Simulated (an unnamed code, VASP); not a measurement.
# Ta2O5 (amorphous TaO2.50) in two plane-wave programs, part 2 of 2

Wanted: the spread between two codes on one cell, functional and k mesh. Of the first pair: The structure shown is the start of the unnamed-code relaxation below; VASP solves that cell, so the two are compared at the walk's first step.

VASP 6.6.1 and the unnamed code.

So far: The structure; the unnamed code: relaxation, PBE.

**3. VASP: single point, PBE, start cell, pair 1**

Level of this step: PBE; plane waves and PAW (Ta_pv, O) (VASP).

The same cell, functional, mesh and smearing now go to VASP, with its own data sets.

Lines of VASP's logs that name or quote its potential files are left out.

The input, INCAR:

```
SYSTEM = Ta2O5
PREC = Accurate
ENCUT = 520
EDIFF = 1E-06
NELM = 120
ISMEAR = -1
SIGMA = 0.025
LREAL = Auto
ALGO = Normal
GGA = PE
NBANDS = 376
LASPH = .TRUE.
LORBIT = 11
LWAVE = .FALSE.
LCHARG = .FALSE.
ISIF = 2
GGA_COMPAT = .FALSE.
EFERMI = MIDGAP
NCORE = 2
```

The input, POSCAR:

```
Ta2O5
1.0
   10.6939400000      0.0000000000      0.0000000000
    0.0000000000     10.6939400000      0.0000000000
    0.0000000000      0.0000000000     10.6939400000
Ta O
24 60
Direct
    0.5003487957      0.6012096571      0.2646265081
    0.5779254419      0.4372663396      0.5791317326
    0.7166769217      0.2439699493      0.0972045850
    0.4274196414      0.3641127592      0.0972793938
    0.7301518430      0.8166213762      0.1696474826
    0.0124369503      0.8844822395      0.9998372910
    0.9535213401      0.4807582612      0.1867506270
    0.1774836964      0.1388262885      0.0525157239
    0.9555411757      0.1638778598      0.8482935195
    0.6631886844      0.8811158469      0.4472626553
    0.3139628612      0.2834876575      0.5477214198
    0.1284465782      0.6121317307      0.9328741325
    0.9179965476      0.5000121564      0.6959736075
    0.6865383572      0.6967590991      0.7039126833
    0.9463397027      0.7282629227      0.4487868830
    0.4106063808      0.7360710832      0.5188359015
    0.2609608806      0.9396630241      0.8478540183
    0.0611187271      0.1947645115      0.3684703673
    0.4536213968      0.2308784227      0.8379138091
    0.8226060741      0.1462510543      0.6059880643
    0.1743604322      0.8848282298      0.5175173977
    0.4699484007      0.6898673454      0.9786944756
    0.6021728194      0.2204426058      0.3764094431
    0.6862578245      0.9889245685      0.8940577561
    0.7749996727      0.7373241294      0.5494981270
    0.6221093442      0.9110673896      0.2640093361
    0.0214981569      0.3620181149      0.2877424036
    0.4428489406      0.7294879156      0.1573882030
    0.8838744186      0.9884102585      0.9130965762
    0.6906808903      0.0684125776      0.0559288719
    0.3441575322      0.8831543846      0.4431388244
    0.5704258674      0.7218854791      0.3928486601
    0.0112680640      0.8304609901      0.5855091762
    0.5432515986      0.2696480437      0.2031804929
    0.3209387747      0.0936698728      0.9319390234
    0.3983471013      0.8381288842      0.8996123038
    0.4192467884      0.2219387803      0.4255213700
    0.5814321008      0.4285511233      0.3986837405
    0.5384264359      0.0663272844      0.8349588646
    0.3557435333      0.3518067242      0.9275533620
    0.3830580684      0.4368829449      0.5757279356
    0.9840994058      0.1106327509      0.6757097945
    0.8221665728      0.8302646172      0.3526202690
    0.9105530796      0.1884618765      0.4480294447
    0.9703533029      0.5657222689      0.5427279375
    0.1469804394      0.7956655826      0.8765525148
    0.5209960033      0.5249702168      0.0681694492
    0.5585406314      0.8390826954      0.5952062570
    0.8523892971      0.2324494059      0.9832391055
    0.5349571814      0.6102802148      0.6153578569
    0.8388021627      0.6303757081      0.7881192526
    0.5784116986      0.6457301986      0.8475454323
    0.3688070066      0.6218568647      0.3898843644
    0.0880498675      0.4988900256      0.0664207953
    0.0672156380      0.1384802982      0.1978410202
    0.5902595302      0.0548534965      0.4289906246
    0.6866131660      0.6510229158      0.2007305072
    0.1536945223      0.3033587247      0.4816933703
    0.9367735372      0.6132258083      0.2958965545
    0.7471895298      0.1943530635      0.2693394577
    0.6403533216      0.8336497119      0.0097064319
    0.3718928664      0.4625329860      0.2306539966
    0.8967602212      0.8852677311      0.1330099103
    0.7124782821      0.8538574183      0.7802269323
    0.0747900213      0.5270368078      0.7917381246
    0.5461410855      0.3265681311      0.7232507383
    0.0936418196      0.0316066857      0.8837902588
    0.1617925666      0.9471813008      0.0804287288
    0.2957282349      0.2356942343      0.1378818284
    0.1028432926      0.7851643080      0.3792241213
    0.7647789309      0.1262490719      0.7805261672
    0.2459804338      0.9639104016      0.6792819111
    0.3066783618      0.6146378229      0.9522963473
    0.2605961881      0.7313300804      0.6094105634
    0.7775244671      0.9913277987      0.5504986937
    0.9094590020      0.3242023052      0.7328823614
    0.5746712624      0.2804859575      0.9797979042
    0.7370622988      0.4973564467      0.6361640331
    0.0891907005      0.2499827005      0.9438616637
    0.9865119872      0.7043521845      0.0035721165
    0.6885862460      0.2674505374      0.5356117577
    0.1385644580      0.0489155540      0.4432884419
    0.7998922754      0.4112796593      0.1376761044
    0.3281017099      0.2040407932      0.7041184072
```

The input, KPOINTS:

```
Automatic mesh
0
Gamma
1 1 1
0 0 0
```

Potentials, in the order of the species: Ta_pv and O (PBE family, release 64).

The run is started by

```console
$ mpirun -np 8 vasp_gam
```

Numbers of over 12 decimals in the logs are rounded to 6 here.

Log:

```text
[banner, memory and clock lines left out]
running    8 mpi-ranks, on    1 nodes
[...]
LDA part: xc-table for (Slater+PW92), standard interpolation
 POSCAR, INCAR and KPOINTS ok, starting setup
[...]
entering main loop
       N       E                     dE             d eps       ncg     rms          rms(c)
DAV:   1     0.782992795573E+04    0.78299E+04   -0.39245E+05   752   0.176E+03
DAV:   2    -0.154984414887E+03   -0.79849E+04   -0.76631E+04   888   0.518E+02
DAV:   3    -0.961931928874E+03   -0.80695E+03   -0.80036E+03   840   0.163E+02
DAV:   4    -0.984933868677E+03   -0.23002E+02   -0.22876E+02   880   0.287E+01
[...]
DAV:  16    -0.806885583388E+03   -0.26414E-05   -0.45626E-05  1048   0.169E-02    0.920E-03
DAV:  17    -0.806885584081E+03   -0.69292E-06   -0.12006E-05   896   0.793E-03    0.555E-03
DAV:  18    -0.806885584466E+03   -0.38448E-06   -0.35931E-06   728   0.383E-03
   1 F= -.80688558E+03 E0= -.80688558E+03  d E =0.000000E+00
```

Hardware: 8 MPI ranks of Intel Xeon Platinum 8375C at 2.90GHz (Ice Lake), shared host.

Parts of OUTCAR (step 3):

```text
  Total       10.2557636      4.4085281     19.0444213     -2.1539797     15.6079109     -3.2783967
  in kB       13.4358564      5.7755183     24.9496889     -2.8218827     20.4475901     -4.2949573
  external PRESSURE =      14.7203545 kB  Pullay stress =       0.0000000 kB

  FREE ENERGIE OF THE ION-ELECTRON SYSTEM (eV)
  ---------------------------------------------------
  free  energy   TOTEN  =      -806.8855844657 eV

  energy  without entropy=     -806.8855844657  energy(sigma->0) =     -806.88558447

[... 3 further parts left out ...]
[key lines of the parts left out:]
E-fermi :   2.0038
```

The run ends at a pressure of 1.47 GPa, with forces up to 0.53 eV/Å.

**4. Side by side**

Known differences besides the potentials themselves: the data sets hold 672 valence electrons in the unnamed code (on its default PAW (the set named soft_2) files) and 624 in VASP; the cutoff is 420 eV in the unnamed code and 520 eV in VASP (PREC = Accurate, projectors in real space). Total energies have different zeros and are not compared.

Forces on 9 of the 84 atoms, those with the largest forces and the largest differences (eV/Å; atoms numbered as in POSCAR):

| atom | unnamed code x, y, z | VASP x, y, z |
| --- | --- | --- |
| Ta1 | 0.043, 0.341, -0.486 | 0.163, 0.222, -0.453 |
| Ta7 | 0.318, -0.190, 0.383 | 0.318, -0.135, 0.249 |
| Ta9 | -0.213, -0.318, 0.366 | -0.228, -0.297, 0.362 |
| Ta13 | -0.305, 0.411, 0.084 | -0.275, 0.325, 0.110 |
| Ta20 | -0.195, -0.606, -0.222 | -0.235, -0.409, -0.217 |
| Ta23 | 0.202, -0.464, -0.227 | 0.158, -0.349, -0.240 |
| O26 | 0.246, -0.155, 0.012 | 0.089, -0.029, 0.074 |
| O41 | 0.155, -0.298, -0.052 | 0.210, -0.102, -0.017 |
| O75 | 0.211, 0.319, 0.328 | 0.181, 0.175, 0.285 |

The forces differ by 66 meV/Å r.m.s., which is 46.2 % of the r.m.s. force of 0.144 eV/Å (both taken over all components).

**5. The unnamed code: relaxation, PBE**

This run makes the geometry at which the two programs are then compared. The cell compared in this pair holds 1262.65 Å³, against 1222.96 Å³ for the pair before.

The structure compared here is the end of the unnamed-code relaxation.

This is the run of step 2 again, met here at its other cell.

**6. VASP: single point, PBE, relaxed cell, pair 2**

The same cell, functional, mesh and smearing now go to VASP, with its own data sets.

INCAR: that of step 3 with these lines changed.

```diff
@@ -2,3 +2,3 @@
 PREC = Accurate
-ENCUT = 520
+ENCUT = 600
 EDIFF = 1E-06
```

The input, POSCAR:

```
Ta2O5
1.0
   10.8398240000     -0.1796670000     -0.1902770000
   -0.1796670000     10.5922220000      0.2374140000
   -0.1902770000      0.2374140000     11.0086370000
Ta O
24 60
Direct
    0.4954900000      0.6282800000      0.2446100000
    0.5910500000      0.4238000000      0.5820300000
    0.7158500000      0.2343100000      0.0952900000
    0.4419600000      0.3678800000      0.0929900000
    0.7121500000      0.8606000000      0.1613700000
    0.0047400000      0.8935200000      0.0079400000
    0.9480800000      0.4753500000      0.2001900000
    0.1750600000      0.1462500000      0.0501800000
    0.9445200000      0.1771200000      0.8462400000
    0.6809600000      0.8760100000      0.4509300000
    0.3351700000      0.2450000000      0.5261600000
    0.1237500000      0.6227100000      0.9584400000
    0.9103700000      0.5214400000      0.7188600000
    0.6730100000      0.6979600000      0.6982700000
    0.9376800000      0.7158800000      0.4503500000
    0.4169500000      0.7273700000      0.5018700000
    0.2451200000      0.9490400000      0.8375900000
    0.0630200000      0.1762700000      0.3675200000
    0.4470800000      0.2304000000      0.8381800000
    0.8135300000      0.1162300000      0.5915900000
    0.1782400000      0.8586200000      0.5103000000
    0.4681300000      0.7054900000      0.9641500000
    0.6237600000      0.2294700000      0.3764000000
    0.6875000000      0.9908500000      0.8857500000
    0.7653000000      0.7172400000      0.5436300000
    0.6296000000      0.9379900000      0.2815100000
    0.0011400000      0.3507100000      0.3035600000
    0.4283500000      0.7491200000      0.1402400000
    0.8770300000      0.9901900000      0.9111900000
    0.6911900000      0.0481500000      0.0647900000
    0.3496900000      0.8828100000      0.4446500000
    0.5681700000      0.7295900000      0.3864600000
    0.0169200000      0.8113100000      0.5794300000
    0.5561000000      0.2727600000      0.2029100000
    0.3113200000      0.1029900000      0.9227500000
    0.3815700000      0.8488300000      0.8803300000
    0.4505000000      0.1845600000      0.4214100000
    0.6041600000      0.4127700000      0.4049300000
    0.5396700000      0.0754500000      0.8496600000
    0.3731800000      0.3610000000      0.9200900000
    0.4044300000      0.4006800000      0.5433000000
    0.9732400000      0.1385000000      0.6822800000
    0.8278700000      0.8347600000      0.3586200000
    0.9166600000      0.1493800000      0.4477600000
    0.9581500000      0.5581700000      0.5600800000
    0.1333000000      0.8106300000      0.8916500000
    0.5182700000      0.5460800000      0.0544700000
    0.5651300000      0.8287000000      0.5870600000
    0.8327600000      0.2236800000      0.9740900000
    0.5330600000      0.5948600000      0.6026700000
    0.8324200000      0.6612500000      0.7872200000
    0.5542000000      0.6557800000      0.8295500000
    0.3667200000      0.6314200000      0.3677600000
    0.0825100000      0.5018400000      0.0888100000
    0.0805000000      0.1523700000      0.1984500000
    0.6584300000      0.0663100000      0.4665400000
    0.6696700000      0.6894900000      0.1944700000
    0.1797200000      0.2813800000      0.4562000000
    0.9179600000      0.5992500000      0.3089700000
    0.7535000000      0.1947800000      0.2676100000
    0.6176400000      0.8376800000      0.0014100000
    0.4035400000      0.4626400000      0.2271700000
    0.8836700000      0.8926900000      0.1313100000
    0.6901400000      0.8590900000      0.7810300000
    0.0637800000      0.5548600000      0.8163800000
    0.5482200000      0.3210300000      0.7241200000
    0.0879100000      0.0429700000      0.8915300000
    0.1451400000      0.9595800000      0.0941400000
    0.3064600000      0.2440900000      0.1209900000
    0.0962300000      0.7669600000      0.3803500000
    0.7592300000      0.1213700000      0.7621500000
    0.2266800000      0.9504500000      0.6732000000
    0.2973200000      0.6268000000      0.9588600000
    0.2666900000      0.7117800000      0.5892700000
    0.8049200000      0.9445100000      0.5796500000
    0.9153000000      0.3502000000      0.7731000000
    0.5738600000      0.2794800000      0.9861300000
    0.7284700000      0.5000200000      0.6699100000
    0.0768400000      0.2574000000      0.9548100000
    0.9901400000      0.7127400000      0.0305000000
    0.7077200000      0.2707300000      0.5434100000
    0.1442000000      0.0306400000      0.4345000000
    0.8030600000      0.4043000000      0.1287000000
    0.3400700000      0.1908500000      0.6919900000
```

KPOINTS is that of step 3.

The run is started by

```console
$ mpirun -np 8 vasp_gam
```

Log:

```text
[... set-up lines as in an earlier step ...]
 entering main loop
       N       E                     dE             d eps       ncg     rms          rms(c)
DAV:   1     0.830622689661E+04    0.83062E+04   -0.42087E+05   752   0.194E+03
DAV:   2    -0.716005202290E+02   -0.83778E+04   -0.80185E+04   880   0.544E+02
DAV:   3    -0.960051742607E+03   -0.88845E+03   -0.88111E+03   824   0.172E+02
DAV:   4    -0.987272912211E+03   -0.27221E+02   -0.27052E+02   888   0.311E+01
[...]
DAV:  16    -0.808762182155E+03    0.58741E-05   -0.39006E-05   968   0.160E-02    0.885E-03
DAV:  17    -0.808762181037E+03    0.11181E-05   -0.12745E-05   960   0.895E-03    0.564E-03
DAV:  18    -0.808762180985E+03    0.51878E-07   -0.32556E-06   704   0.395E-03
   1 F= -.80876218E+03 E0= -.80876218E+03  d E =0.000000E+00
```

Hardware: 8 MPI ranks of Intel Xeon Platinum 8375C at 2.90GHz (Ice Lake), shared host.

OUTCAR, selected parts (step 6):

```text
  Total        4.9102538      5.0077041      5.9015406     -0.1634981      0.2784527     -0.1551999
  in kB        6.2306037      6.3542580      7.4884440     -0.2074622      0.3533277     -0.1969326
  external PRESSURE =       6.6911019 kB  Pullay stress =       0.0000000 kB

  FREE ENERGIE OF THE ION-ELECTRON SYSTEM (eV)
  ---------------------------------------------------
  free  energy   TOTEN  =      -808.7621809850 eV

  energy  without entropy=     -808.7621809850  energy(sigma->0) =     -808.76218098

[... 1 part as in an earlier step ...]

[... 2 further parts left out ...]
[key lines of the parts left out:]
E-fermi :   1.7309
```

The run ends at a pressure of 0.67 GPa, with forces up to 0.24 eV/Å.

**7. Side by side**

What differs besides the data sets and the points named for the pairs above, as far as they apply: the data sets hold 672 valence electrons in the unnamed code (on its default PAW (the set named soft_2) files) and 624 in VASP; the cutoff is 420 eV in the unnamed code and 600 eV in VASP (PREC = Accurate, projectors in real space). Total energies have different zeros and are not compared.

Compared:

| quantity | unnamed code | VASP | difference |
| --- | --- | --- | --- |
| pressure (GPa) | 0.00 | 0.67 | -0.67 |
| gap on the k mesh (eV) | 3.035 | 3.004 | +0.031 |

Forces on 7 of the 84 atoms, those with the largest forces and the largest differences (eV/Å; atoms numbered as in POSCAR):

| atom | unnamed code x, y, z | VASP x, y, z |
| --- | --- | --- |
| Ta1 | 0.025, 0.005, 0.003 | 0.155, -0.128, 0.079 |
| Ta16 | 0.023, -0.019, -0.006 | 0.160, -0.060, 0.112 |
| O27 | 0.018, -0.037, 0.026 | 0.076, -0.178, 0.148 |
| O28 | -0.003, 0.009, -0.014 | -0.099, 0.161, -0.088 |
| O41 | -0.008, -0.007, 0.001 | 0.054, 0.202, 0.022 |
| O72 | -0.005, -0.003, -0.013 | -0.021, -0.009, -0.220 |
| O75 | 0.007, 0.009, 0.002 | 0.034, -0.186, 0.017 |

The forces differ by 65 meV/Å r.m.s., where the r.m.s. force is 0.011 eV/Å in the unnamed code and 0.065 eV/Å in VASP: the atoms lie near their places of rest in the unnamed code, so a percentage would say little (all taken over all components). A gap on the mesh is an upper bound, since the band edges may lie between its points; neither run holds spin-orbit coupling, which can move the band edges of a compound of Ta.

**8. Outcome**

```json
{"r.m.s. force difference (single point, PBE, start cell, pair 1)": "66 meV/Å", "r.m.s. force difference (single point, PBE, relaxed cell, pair 2)": "65 meV/Å", "difference in pressure (single point, PBE, relaxed cell, pair 2)": "-0.67 GPa"}
```

In words: The r.m.s. force difference is 66 meV/Å (single point, PBE, start cell, pair 1), beyond the 12 meV/Å picked in this series as the mark of a large difference. The data sets hold unlike numbers of valence electrons (672 in the unnamed code and 624 in VASP), so part of the differences may come from the potentials. What causes the difference of the single point, PBE, start cell, pair 1 pair stays open here. What causes the difference of the single point, PBE, relaxed cell, pair 2 pair stays open here. Such differences can come from data sets, numerical settings and the points named under the comparisons, not from the functional's error against experiment.

[Lines on the potential files, build, host, timing and source positions are cut from VASP's logs without a mark.]

[Logs are printed without paths, hosts, clocks, repeated set-up lines and the standing remarks that a program may print on its own settings, such as how far it seeks lower states.]

[Hosts, paths, dates, database ids (printed as entryN), source tags and the programs' standing remarks are cut or masked in the printed files.]

[VASP runs that did not converge can be left out without a line of their own.]
